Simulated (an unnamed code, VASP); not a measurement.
# CsPbCl3: VASP beside the unnamed code

Aim: how closely do two programs agree when they are given the same cell, functional and k mesh? The cell is generated by rule, not measured, and may not be a known phase. The cell is taken from a series of runs on this material, whose earlier steps may have relaxed, scaled, displaced or heated it; both programs get it as it stands.

Method: plane waves, with VASP 6.6.1 beside it; PBEsol, in the unnamed code.

The structure was built from a prototype and need not be the compound's stable phase.

### Step 1. The structure

It takes space group Imma (No. 74, orthorhombic). Conventional cell: a = 7.817 Å, b = 11.066 Å, c = 7.995 Å, α = 90.00°, β = 90.00°, γ = 90.00°. Nearest to Cs lie 11 Cl at 3.44 to 4.35 Å. Nearest to Pb lie 6 Cl at 2.84 Å. Cl has 2 Pb at 2.84 Å and 3 Cs at 3.44 to 3.98 Å nearest. Nearest to Cl lie 2 Pb at 2.84 Å and 4 Cs at 3.55 to 4.35 Å. Farther neighbours and most contacts between anions are not listed.

### Step 2. The unnamed code: relaxation of cell and atoms, PBEsol

The unnamed code runs on its PAW soft_1 files.

The relaxed volume is the usual yardstick between codes: in a stiff, nearly cubic crystal its relative difference is about their pressure difference at one cell divided by the bulk modulus.

input.yaml reads:

```yaml
crystal:
  lattice:
    - [-3.9084652934, 5.5331968505, 3.997745487]
    - [3.9084652934, -5.5331968505, 3.997745487]
    - [3.9084652934, 5.5331968505, -3.997745487]
  atoms:
    - { symbol: Cs, position: [0.7616665535, 0.0116665535, 0.75] }
    - { symbol: Cs, position: [0.2383334465, 0.9883334465, 0.25] }
    - { symbol: Pb, position: [0.0, 0.5, 0.5] }
    - { symbol: Pb, position: [0.5, 0.5, 0.0] }
    - { symbol: Cl, position: [0.6686953218, 0.4186953218, 0.25] }
    - { symbol: Cl, position: [0.3313046782, 0.5813046782, 0.75] }
    - { symbol: Cl, position: [0.7954881549, 0.5, 0.7954881549] }
    - { symbol: Cl, position: [0.2045118451, 0.5, 0.2045118451] }
    - { symbol: Cl, position: [0.7954881549, 0.0, 0.2954881549] }
    - { symbol: Cl, position: [0.2045118451, 0.0, 0.7045118451] }
kpoints:
  mp_grid: { grid: [6, 6, 6] }
hamiltonian:
  xc: pbesol
  pseudopotentials: { kind: paw, paw: { folder: soft_1 }, xc_functional: pbe }
scf:
  occupations: { method: fixed }
output:
  forces: true
  stress: true
  eigenvalues: true
relax:
  adjacent_minimum: "off"
  f_tol: 0.001
  max_steps: 60
  cell: { stress_tol: 0.01 }
```

Command:

```console
dft run input.yaml --threads 4 --pin off --max-ram 16384MiB --backend cpu --events-out ev --progress --plain --runs-dir out
```

Numbers of over 12 decimals in the logs are rounded to 6 here.

The program printed:

```text
Engine: dft, aarch64-unknown-linux-gnu
Pseudopotentials: kind: paw
Pseudopotential: Cs, paw, valence charge 9, recommended cutoff 420 eV (normal), soft_1/Cs.paw
Pseudopotential: Pb, paw, valence charge 14, recommended cutoff 420 eV (normal), soft_1/Pb.paw
Pseudopotential: Cl, paw, valence charge 7, recommended cutoff 420 eV (normal), soft_1/Cl.paw
Functional definition: PBEsol
  exchange = pbesol_x
  correlation = pbesol_c
Crystal: 10 atoms, lattice volume = 345.826 Å³
Basis set: ecut = 420 eV, 6759 PW (Γ), exchange–correlation on 108×108×108 points (8 copies of the dense FFT grid, shifted against one another)
Bands: 54, of which v1, the nominal top of the filled ones, is band 44 counted from 1 (43 counted from 0)
Symmetry: 8 space group operations
Space group: Imma (ITA 74), of the structure as read, at distance tolerance 7.0e-5 Å
k-points: 46 of 216
Non-local potential: Cs, projectors of the file, l = 0: 3, l = 1: 2, l = 2: 2, l = 3: 2
Non-local potential: Pb, projectors of the file, l = 0: 2, l = 1: 2, l = 2: 2, l = 3: 1
Non-local potential: Cl, projectors of the file, l = 0: 2, l = 1: 2, l = 2: 1
PAW form: soft (Blöchl's): semilocal exchange-correlation on the pseudo side does not see the compensation charge
PAW frozen core: Cs, regenerated for the run's functional, and the local potential with it (the file was generated under x = pbe(κ = 0.804, μ = 0.219515), c = pbe(β = 0.066725))
PAW frozen core: Pb, regenerated for the run's functional, and the local potential with it (the file was generated under x = pbe(κ = 0.804, μ = 0.219515), c = pbe(β = 0.066725))
PAW frozen core: Cl, regenerated for the run's functional, and the local potential with it (the file was generated under x = pbe(κ = 0.804, μ = 0.219515), c = pbe(β = 0.066725))
PAW one-centre angular grid: Cs, 194 points (default); XC on 64 Gauss nodes
PAW one-centre angular grid: Pb, 590 points (default); XC on 64 Gauss nodes
PAW one-centre angular grid: Cl, 110 points (default); XC on 64 Gauss nodes
Initial density: superposition of atomic densities (chi_scale 0.1, normalization cell, long waves kept (reshape's long-wave potential 0.00 eV rms))
Initial wavefunctions: pseudopotential atomic-orbital guess
Functional: x = pbesol(κ = 0.804, μ = 0.123457), c = pbesol(β = 0.046)
SCF iter   1: F=—  HF=-41068.620732 eV  |F-HF|=—  |Δ(HF+E_count)|=         —  Δρ=2.51e-2  dr2=5.27e0  ethr=3.10e-3  ⟨swp⟩=6.0  Hψ=9481  notcnv=0  defer=318
preconditioner: auto → Resta (q_TF=auto, 2.172 Å⁻¹)  ε∞=3.0  [insulator: Δε(μ)=1.887 eV  Ē_g=12.801 eV  n_scr=58 (ndim 8)  ℏωp=18.3 eV  f_vac=0.008  ε∞_Penn≈3.0]
SCF iter   2: F=—  HF=-41066.866938 eV  |F-HF|=—  |Δ(HF+E_count)|=    1.75e0  Δρ=1.15e-2  dr2=1.59e0  ethr=3.10e-3  ⟨swp⟩=3.6  Hψ=4640  notcnv=0  defer=347
SCF iter   3: F=—  HF=-41066.130640 eV  |F-HF|=—  |Δ(HF+E_count)|=   7.36e-1  Δρ=3.42e-3  dr2=9.77e-2  ethr=1.80e-3  ⟨swp⟩=4.1  Hψ=4812  notcnv=0  defer=352
SCF iter   4: F=—  HF=-41066.102080 eV  |F-HF|=—  |Δ(HF+E_count)|=   2.86e-2  Δρ=1.22e-3  dr2=6.83e-3  ethr=1.11e-4  ⟨swp⟩=3.6  Hψ=4418  notcnv=0  defer=359
SCF iter   5: F=—  HF=-41066.104586 eV  |F-HF|=—  |Δ(HF+E_count)|=   2.51e-3  Δρ=2.08e-4  dr2=1.64e-4  ethr=7.76e-6  ⟨swp⟩=3.7  Hψ=3676  notcnv=0  defer=368
SCF iter   6: F=—  HF=-41066.104827 eV  |F-HF|=—  |Δ(HF+E_count)|=   2.40e-4  Δρ=3.33e-5  dr2=3.73e-6  ethr=1.86e-7  ⟨swp⟩=2.0  Hψ=4259  notcnv=0  defer=368
SCF iter   7: F=—  HF=-41066.104762 eV  |F-HF|=—  |Δ(HF+E_count)|=   6.46e-5  Δρ=8.52e-6  dr2=3.71e-7  ethr=4.24e-9  ⟨swp⟩=2.0  Hψ=4406  notcnv=0  defer=351
SCF iter   8: F=-41066.104762 eV  HF=-41066.104762 eV  |F-HF|=3.14e-8  |Δ(HF+E_count)|=   1.90e-7  Δρ=2.35e-6  dr2=2.95e-8  ethr=1.14e-10  ⟨swp⟩=19.0  Hψ=17847  notcnv=0
SCF 1 converged in 8 iterations: F = -41066.104762 eV  dr2 = 2.95e-8
  greatest PAW one-centre occupation: 0.982 electrons in one spin orbital (limit 2), on the Pb atom at site 3 (counted from 0), in its partial waves of l = 2
relax step   1: F+E_penalty+E_count = -41066.10476227 eV  Δ(F+E_penalty+E_count) = +0.000e0 eV  max|allowed force component| = 1.082e-3 eV/Å  Δτ_max = 0.0000 Å  P = +0.001 GPa  Ω = 345.826 Å³  (8 SCF iters, dr2 threshold 1.00e-7 eV, accepted)
[...]
relax step   2: F+E_penalty+E_count = -41066.10476272 eV  Δ(F+E_penalty+E_count) = -4.492e-7 eV  max|allowed force component| = 3.414e-4 eV/Å  Δτ_max = 0.0007 Å  P = +0.001 GPa  Ω = 345.839 Å³  energy of the carried Pulay correction = -6.222e-7 eV  (6 SCF iters, dr2 threshold 7.32e-11 eV, accepted)
[...]
relax step   3: F+E_penalty+E_count = -41066.10476306 eV  Δ(F+E_penalty+E_count) = -3.437e-7 eV  max|allowed force component| = 3.409e-4 eV/Å  Δτ_max = 0.0000 Å  P = +0.001 GPa  Ω = 345.839 Å³  stress off target by 6.19e-4 GPa  SCF on the basis re-selected at this cell (its energy is not comparable with the rows above)  (5 SCF iters)
basis re-selected at this cell: Δ(F+E_penalty+E_count) = -3.437e-7 eV, ΔP = +0.000 GPa vs the last step (what re-selecting the basis moved, of the pressure what is left beyond the Pulay correction that the steps carried, after the strain that the cell walked since its last selection, with what the two solves' SCF thresholds leave and, on support functions, any second-order correction that the steps lacked; it is no m [...]
SCF converged after 5 iterations
Free energy (F): -41066.104763 eV
Harris-Foulkes:  -41066.104763 eV  (|F-HF|=7.28e-12)
Internal energy: -41066.104763 eV  (E = F + TS)
E sigma→0 (E₀):  -41066.104763 eV
Fermi energy:    3.742120 eV
--- Per-component energies (eV) ---
  E_band       = -462.013960
  E_kinetic    = 1785.664912
  E_local      = -5059.489851  (includes V_loc(G=0)·N_el)
  E_nonlocal   = 851.970142
  E_hartree    = 1886.881985
  E_xc         = -1405.434515
  E_vxc        = -1249.826238  (∫ρ·V_xc dr)
  E_paw        = -34282.604471  (= ΣΔE_a)
  E_vpaw       = -564.097600  (= ΣTr[D̂ρ^β])
  E_aug_tail   = 0.000644  (compensation charges beyond the density's cutoff)
  E_ewald      = -4843.976872
  E_core_change = 0.883262  (= ΣΔE_core)
  E_smearing   = -0.000000  (= −TS)
  E_closure    = 0.000000  (closes the sum)
  Σ components = -41066.104763   (vs F -41066.104763, Δ=0.00e0)
--- Forces (eV/Å), atoms counted from 1 ---
  atom   1  Cs     0.00000000     0.00000000    -0.00003219
  atom   2  Cs    -0.00000000     0.00000000     0.00003219
  atom   3  Pb    -0.00000000     0.00000000    -0.00000000
  atom   4  Pb    -0.00000000     0.00000000    -0.00000000
  atom   5  Cl    -0.00000000     0.00000000     0.00034089
  atom   6  Cl     0.00000000     0.00000000    -0.00034089
  atom   7  Cl     0.00000000    -0.00029029    -0.00000000
  atom   8  Cl    -0.00000000     0.00029029     0.00000000
  atom   9  Cl     0.00000000    -0.00029029     0.00000000
  atom  10  Cl    -0.00000000     0.00029029    -0.00000000
  max |Σ_I F_I| component: 1.02e-20 eV/Å
--- Stress (GPa, compression-positive) ---
        0.000525       0.000000       0.000000
        0.000000       0.000557      -0.000000
        0.000000      -0.000000       0.000619
  P = ⅓ Tr σ = 0.0006 GPa (0.006 kbar)
--- Band table (eV; the first three rows and the last of 46) ---
  k-point 0: bands = [... 40 lower, 1.7819, 1.8237, 1.8944, 3.7421, 5.9569, 5.9884, 6.0544, 7.6793, ... 6 higher]
  k-point 1: bands = [... 40 lower, 1.7654, 1.7670, 1.9204, 3.4145, 6.2260, 6.2679, 6.3420, 7.8570, ... 6 higher]
  k-point 2: bands = [... 40 lower, 1.6999, 1.7301, 1.9802, 2.7675, 6.8360, 6.9677, 7.0238, 8.1002, ... 6 higher]
  k-point 45: bands = [... 40 lower, 1.5551, 1.8702, 2.2535, 2.9897, 6.3429, 6.4847, 6.8626, 8.6768, ... 6 higher]
--- Relaxed structure (2 steps of the walk, 2 accepted, 1 SCFs on fresh bases) ---
  F+E_penalty+E_count = -41066.10476306 eV   max|allowed force component| = 3.409e-4 eV/Å   (the final SCF, on the basis selected at the relaxed cell)
  cell:  # Å, volume = 345.8386 Å³
    - [-3.908601, 5.533278, 3.997694]
    - [3.908601, -5.533278, 3.997694]
    - [3.908601, 5.533278, -3.997694]
  atoms:
    - { symbol: Cs, position: [0.761621, 0.011621, 0.75] }
    - { symbol: Cs, position: [0.238379, 0.988379, 0.25] }
    - { symbol: Pb, position: [0, 0.5, 0.5] }
    - { symbol: Pb, position: [0.500000, 0.500000, 0] }
    - { symbol: Cl, position: [0.668778, 0.418778, 0.250000] }
    - { symbol: Cl, position: [0.331222, 0.581222, 0.75] }
    - { symbol: Cl, position: [0.795501, 0.500000, 0.795501] }
    - { symbol: Cl, position: [0.204499, 0.500000, 0.204499] }
    - { symbol: Cl, position: [0.795501, 0.0, 0.295501] }
    - { symbol: Cl, position: [0.204499, -1.1102230246251565e-16, 0.704499] }
```

The job ended after 51 s (4 threads of Arm Neoverse V1, shared host; peak memory 1.2 GiB).

The column dr2 measures how far the density is from self-consistency, as an energy; F and HF (Harris–Foulkes) agree once it is small.

(Continued in part 2 of 2.)

[Lines on the potential files, build, host, timing and source positions are cut from VASP's logs without a mark.]

[Logs are printed without paths, hosts, clocks, repeated set-up lines and the standing remarks that a program may print on its own settings, such as how far it seeks lower states.]

[Hosts, paths, dates, database ids (printed as entryN), source tags and the programs' standing remarks are cut or masked in the printed files.]

[VASP runs that did not converge can be left out without a line of their own.]
